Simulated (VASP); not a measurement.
Level of theory: PBEsol GGA, VASP's PBE PAW potentials (set 64) (plane waves; VASP).

VASP ran on this input.

### INCAR
```
ALGO = Normal
EDIFF = 1E-6
EDIFFG = -0.02
ENCUT = 620
GGA = PS
IBRION = 2
ISIF = 3
ISMEAR = 1
LASPH = .TRUE.
LCHARG = .FALSE.
LMAXMIX = 6
LREAL = .FALSE.
LWAVE = .FALSE.
NELM = 100
NSW = 40
PREC = Accurate
SIGMA = 0.1
SYSTEM = IrO2
```

### KPOINTS
```
Automatic
0
gamma
 7 7 10
```

### POSCAR
```
IrO2
1.0
  4.4853696423   0.0000000000   0.0000000000
  0.0000000000   4.4853696423   0.0000000000
  0.0000000000   0.0000000000   3.1614317563
Ir O
2 4
direct
  0.0000000000   0.0000000000   0.0000000000
  0.5000000000   0.5000000000   0.5000000000
  0.3087585928   0.3087585928   0.0000000000
  0.8087585928   0.1912414072   0.5000000000
  0.1912414072   0.8087585928   0.5000000000
  0.6912414072   0.6912414072   0.0000000000
```

POTCAR, in this order: Ir O (PBE.64 set). Program: vasp_std.

Output

### OSZICAR
```
       N       E                     dE             d eps       ncg     rms          rms(c)
DAV:   1     0.528270142606E+03    0.52827E+03   -0.23880E+04  3000   0.193E+03
DAV:   2     0.161921700639E+02   -0.51208E+03   -0.50162E+03  3064   0.509E+02
DAV:   3    -0.501608245567E+02   -0.66353E+02   -0.64675E+02  4577   0.177E+02
DAV:   4    -0.528006202197E+02   -0.26398E+01   -0.26132E+01  3739   0.343E+01
DAV:   5    -0.528791866139E+02   -0.78566E-01   -0.78482E-01  4040   0.608E+00    0.514E+01
DAV:   6    -0.463327589177E+02    0.65464E+01   -0.45889E+01  4525   0.610E+01    0.228E+01
DAV:   7    -0.457115204981E+02    0.62124E+00   -0.58391E+00  4574   0.284E+01    0.151E+01
DAV:   8    -0.455698014695E+02    0.14172E+00   -0.59452E-01  4689   0.866E+00    0.847E-01
DAV:   9    -0.455663524643E+02    0.34490E-02   -0.30457E-02  3659   0.131E+00    0.452E-01
DAV:  10    -0.455644270383E+02    0.19254E-02   -0.68151E-03  4122   0.972E-01    0.145E-01
DAV:  11    -0.455642908463E+02    0.13619E-03   -0.13922E-03  3718   0.273E-01    0.542E-02
DAV:  12    -0.455642825952E+02    0.82511E-05   -0.91214E-05  4553   0.123E-01    0.242E-02
DAV:  13    -0.455642833256E+02   -0.73038E-06   -0.85915E-06  3512   0.223E-02
   1 F= -.45564283E+02 E0= -.45564454E+02  d E =-.455643E+02
```

### OUTCAR
```
------------------------ aborting loop because EDIFF is reached ----------------------------------------
  FORCE on cell =-STRESS in cart. coord.  units (eV):
  Direction    XX          YY          ZZ          XY          YZ          ZX
  --------------------------------------------------------------------------------------
  Total       -0.0034931     -0.0034931      0.0564247      0.0000000      0.0000000      0.0000000
  in kB       -0.0879906     -0.0879906      1.4213447      0.0000000      0.0000000      0.0000000
  external PRESSURE =       0.4151211 kB  Pullay stress =       0.0000000 kB
  volume of cell :       63.60
      direct lattice vectors                 reciprocal lattice vectors
     4.485369642  0.000000000  0.000000000     0.222947066  0.000000000  0.000000000
     0.000000000  4.485369642  0.000000000     0.000000000  0.222947066  0.000000000
     0.000000000  0.000000000  3.161431756     0.000000000  0.000000000  0.316312379
  FREE ENERGIE OF THE ION-ELECTRON SYSTEM (eV)
  ---------------------------------------------------
  free  energy   TOTEN  =       -45.5642833256 eV

  energy  without entropy=      -45.5647947869  energy(sigma->0) =      -45.56445381

 reached required accuracy - stopping structural energy minimisation
```
(Selected blocks of OUTCAR.)

The compound is IrO2 in the rutile structure. It was relaxed first.
